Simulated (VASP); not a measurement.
# LuSe (Immm) in VASP: single point with PBEsol

Aim: the single point of LuSe with PBEsol.

Program: VASP 6.6.1. These are calculated values, not measurements. Logs are shortened: lines on timing, memory, paths and dates and some standing lists are left out, and cuts for length are marked.

### 1 The cell of the first run

Symmetry: Immm, No. 71, orthorhombic system. Conventional cell: a = 3.778 Å, b = 3.916 Å, c = 5.552 Å, α = 90.00°, β = 90.00°, γ = 90.00°. Lu (site symmetry mmm) has 6 Se at 2.72 to 2.78 Å within 3.6 Å. Within 3.6 Å of Se (site symmetry mmm) lie 6 Lu at 2.72 to 2.78 Å.

### 2 Single point, PBEsol

INCAR reads:

```
ALGO = Normal ; EDIFF = 1E-6
ENCUT = 520 ; GGA = PS
ISIF = 2 ; ISMEAR = 0
LASPH = T ; LCHARG = F
LREAL = F ; LWAVE = F
NBANDS = 22 ; NELM = 80
PREC = Accurate ; SIGMA = 0.15
```

KPOINTS reads:

```
k-points
0
Gamma
  14 14 14
```

POSCAR reads:

```
LuSe
1.0
   -0.0485760895      2.7202610093      2.7757765401
    2.7202610093     -0.0485760895      2.7757765401
    2.6716849198      2.6716849198      0.0000000000
Lu Se
1 1
Direct
    0.5000000000      0.5000000000      0.5000000000
    0.0000000000      0.0000000000      0.0000000000
```

Potentials or basis: VASP PAW PBE potentials, release 64 (Lu, Se).

On the command line:

```bash
cat potpaw_PBE.64/Lu/POTCAR potpaw_PBE.64/Se/POTCAR > POTCAR
mpirun -np 1 vasp_std > vasp.out
```

OUTCAR:

```text
EDIFF = 1E-6
   ENCUT = 520
   GGA = PS
   ISIF = 2
   ISMEAR = 0
   LASPH = T
   LREAL = F
   NELM = 80
   PREC = Accurate

 ion  position               nearest neighbor table
   1  0.500  0.500  0.500-   2 2.72   2 2.72   2 2.72   2 2.72   2 2.78   2 2.78
   2  0.000  0.000  0.000-   1 2.72   1 2.72   1 2.72   1 2.72   1 2.78   1 2.78

  LATTYP: Found a body centered orthorhombic cell.
 ALAT       =     3.7783330480
 B/A-ratio  =     1.0363636364
 C/A-ratio  =     1.4693127921

  Lattice vectors:

 A1 = (   0.0485760895,  -2.7202610093,  -2.7757765401)
 A2 = (  -0.0485760895,   2.7202610093,  -2.7757765401)
 A3 = (   2.7202610093,  -0.0485760895,   2.7757765401)

Analysis of symmetry for initial positions (statically):
=====================================================================
 Subroutine PRICEL returns:
 Original cell was already a primitive cell.

 Routine SETGRP: Setting up the symmetry group for a
 body centered orthorhombic supercell.

 Subroutine GETGRP returns: Found  8 space group operations
 (whereof  8 operations were pure point group operations)
 out of a pool of  8 trial point group operations.

The static configuration has the point symmetry D_2h.

Analysis of symmetry for dynamics (positions and initial velocities):
=====================================================================
 Subroutine PRICEL returns:
 Original cell was already a primitive cell.

 Routine SETGRP: Setting up the symmetry group for a
 body centered orthorhombic supercell.

 Subroutine GETGRP returns: Found  8 space group operations
 (whereof  8 operations were pure point group operations)
 out of a pool of  8 trial point group operations.

The dynamic configuration has the point symmetry D_2h.

 Subroutine INISYM returns: Found  8 space group operations
 (whereof  8 operations are pure point group operations),
 and found     1 'primitive' translations

----------------------------------------------------------------------------------------

                                     Primitive cell

  volume of cell :      41.0674

  direct lattice vectors                    reciprocal lattice vectors
    -0.048576090  2.720261009  2.775776540    -0.180581227  0.180581227  0.180129774
     2.720261009 -0.048576090  2.775776540     0.180581227 -0.180581227  0.180129774
     2.671684920  2.671684920  0.000000000     0.187147817  0.187147817 -0.180129774

  length of vectors
     3.886787233  3.886787233  3.778333048     0.312515430  0.312515430  0.320148944
[... 79 lines left out ...]
   ENCUT  =  520.0 eV  38.22 Ry    6.18 a.u.   7.23  7.23  7.03*2*pi/ulx,y,z
   NELM   =     80;   NELMIN=  2; NELMDL= -5     # of ELM steps
   EDIFF  = 0.1E-05   stopping-criterion for ELM
   LREAL  =      F    real-space projection
   EDIFFG = 0.1E-04   stopping-criterion for IOM
   NSW    =      0    number of steps for IOM
   IBRION =     -1    ionic relax: 0-MD 1-quasi-New 2-CG
   NFREE  =      0    steps in history (QN), initial steepest desc. (CG)
   ISIF   =      2    stress and relaxation
   ISYM   =      2    0-nonsym 1-usesym 2-fastsym
   POTIM  = 0.5000    time-step for ionic-motion
   TEBEG  =    0.0;   TEEND  =   0.0 temperature during run
   PSTRESS=    0.0 pullay stress
   NELECT =      31.0000    total number of electrons
   NUPDOWN=      -1.0000    fix difference up-down
   EMIN   =  10.00;   EMAX   =-10.00  energy-range for DOS
   EFERMI =   0.00;   METHOD = LEGACY
   ISMEAR =     0;   SIGMA  =   0.15  broadening in eV -4-tet -1-fermi 0-gaus
   EFERMI_NEDOS =   21; number of points for ismear=-14 and -15
   IALGO  =     38    algorithm
   IMIX   =      4    mixing-type and parameters
     AMIX     =   0.40;   BMIX     =  1.00
     AMIX_MAG =   1.60;   BMIX_MAG =  1.00
  volume/ion in A,a.u.               =      20.53       138.57
  Fermi-wavevector in a.u.,A,eV,Ry     =   1.490607  2.816838 30.230891  2.221908
  Thomas-Fermi vector in A             =   2.603367
   LORBIT       =      0    0 simple, 1 ext, 2 COOP (PROOUT), +10 PAW based schemes
   GGA     = PS    functional components
   LHFCALC =     F    Hartree Fock is set to
   AEXX    =    0.0000 exact exchange contribution
   IVDW    =     0    specifies the selected vdW correction
   LEPSILON=     F    determine dielectric tensor
   LRPA    =     F    only Hartree local field effects (RPA)
 non-spin polarized calculation
 Gauss-broadening in eV      SIGMA  =   0.15
  energy-cutoff  :      520.00
  volume of cell :       41.07
 maximum number of plane-waves:      1125
 NGX is ok and might be reduce to    30
   NGX = 15   NGY = 15   NGZ = 13

 number of electron      30.9999988 magnetization

 Free energy of the ion-electron system (eV)
  ---------------------------------------------------
  ext. energy  EPLUGINS =         0.00000000
  ---------------------------------------------------
  free energy    TOTEN  =       -11.99753574 eV

  energy without entropy =      -11.98693918  energy(sigma->0) =      -11.99223746

 E-fermi :   6.0850     XC(G=0): -11.5236

 val. band max:        6.0843730187   @ k =  -0.4286   0.2857   0.0714
 cond. band min:       6.0905689718   @ k =  -0.4286   0.0714   0.2857
 fundamental gap:      0.0061959531
 Fermi energy:         6.0849904620

 k-point     1 :       0.0000    0.0000    0.0000
  band No.  band energies     occupation
      1     -51.0733      2.00000
      2     -21.7682      2.00000
      3     -21.7530      2.00000
      4     -21.7385      2.00000
      5      -9.9807      2.00000
      6      -0.0342      2.00000
[... 589 lines left out ...]
     21      11.6002      0.00000
     22      13.8072      0.00000

 [... further k-points ...]

------------------------ aborting loop because EDIFF is reached ----------------------------------------

  FORCE on cell =-STRESS in cart. coord.  units (eV):
  Direction    XX          YY          ZZ          XY          YZ          ZX
  --------------------------------------------------------------------------------------
  -------------------------------------------------------------------------------------
  Total        1.6802470      1.6802470      0.3206119      0.0946128      0.0000000      0.0000000
  in kB       65.5520934     65.5520934     12.5081499      3.6911633      0.0000000      0.0000000
  external PRESSURE =      47.8707789 kB  Pullay stress =       0.0000000 kB

 VOLUME and BASIS-vectors are now :
 -----------------------------------------------------------------------------
  energy-cutoff  :      520.00
  volume of cell :       41.07
      direct lattice vectors                 reciprocal lattice vectors
    -0.048576090  2.720261009  2.775776540    -0.180581227  0.180581227  0.180129774
     2.720261009 -0.048576090  2.775776540     0.180581227 -0.180581227  0.180129774
     2.671684920  2.671684920  0.000000000     0.187147817  0.187147817 -0.180129774

 POSITION                                       TOTAL-FORCE (eV/Angst)
 -----------------------------------------------------------------------------------
      2.67168      2.67168      2.77578        -0.000000      0.000000      0.000000
      0.00000      0.00000      0.00000         0.000000      0.000000     -0.000000
 -----------------------------------------------------------------------------------
    total drift:                                0.000000     -0.000000      0.000000

  FREE ENERGIE OF THE ION-ELECTRON SYSTEM (eV)
  ---------------------------------------------------
  free  energy   TOTEN  =       -11.9975357419 eV

  energy  without entropy=      -11.9869391847  energy(sigma->0) =      -11.99223746
```

stdout:

```text
POSCAR found type information on POSCAR LuSe
 POSCAR found :  2 types and       2 ions
 scaLAPACK will be used
 -----------------------------------------------------------------------------
|                                                                             |
|                                                                             |
|     You enforced a specific xc type in the INCAR file but a different       |
|     I HOPE YOU KNOW WHAT YOU ARE DOING!                                     |
|                                                                             |
 -----------------------------------------------------------------------------

 LDA part: xc-table for (Slater+PW92), standard interpolation
 POSCAR, INCAR and KPOINTS ok, starting setup
 FFT: planning ... GRIDC
 FFT: planning ... GRID_SOFT
 FFT: planning ... GRID
 WAVECAR not read
 entering main loop
```

Run time: 6.4 min. Hardware: 1 thread of Intel Xeon 8259CL, shared host; peak memory 0.52 GiB.

What came out:

```yaml
Free_energy: -11.9975 eV
Pressure: 4.8 GPa
Band_gap_on_the_k_mesh: zero (an odd number of electrons rules out a gap without spin polarisation)
```

Stress tensor (GPa, compression positive):
```
6.56 0.37 0.00
0.37 6.56 0.00
0.00 0.00 1.25
```

Levels at points of the mesh, in eV from the Fermi level:
| k point | band 12 | band 13 | band 14 | band 15 | band 16 | band 17 | band 18 | band 19 | band 20 | band 21 |
| --- | --- | --- | --- | --- | --- | --- | --- | --- | --- | --- |
| (0.00, 0.00, 0.00) | -5.89 | -2.89 | -2.85 | -2.67 | -0.45 | -0.41 | 0.00 | 0.46 | 0.78 | 0.94 |
| (0.50, 0.00, 0.00) | -5.89 | -5.89 | -5.29 | -5.10 | 1.80 | 2.54 | 2.92 | 2.93 | 5.61 | 6.18 |
| (0.50, 0.50, 0.00) | -5.93 | -5.90 | -4.05 | -3.74 | -2.58 | 1.47 | 2.04 | 4.03 | 4.05 | 4.56 |
| (0.00, 0.00, 0.50) | -5.89 | -5.89 | -5.45 | -5.29 | 1.67 | 2.70 | 2.76 | 3.29 | 5.70 | 5.75 |
| (0.50, 0.00, 0.50) | -5.92 | -5.90 | -4.01 | -4.00 | -2.58 | 1.36 | 2.10 | 3.92 | 4.16 | 4.62 |

Caveat: the stress differs along the axes, from 1 to 7 GPa; the PAW data sets were made with another functional, which shifts forces and pressure a little; spin-orbit coupling is left out, which moves the levels of the heavy elements; an odd number of electrons without spin polarisation forces a metal; a magnetic or distorted state may lie lower.
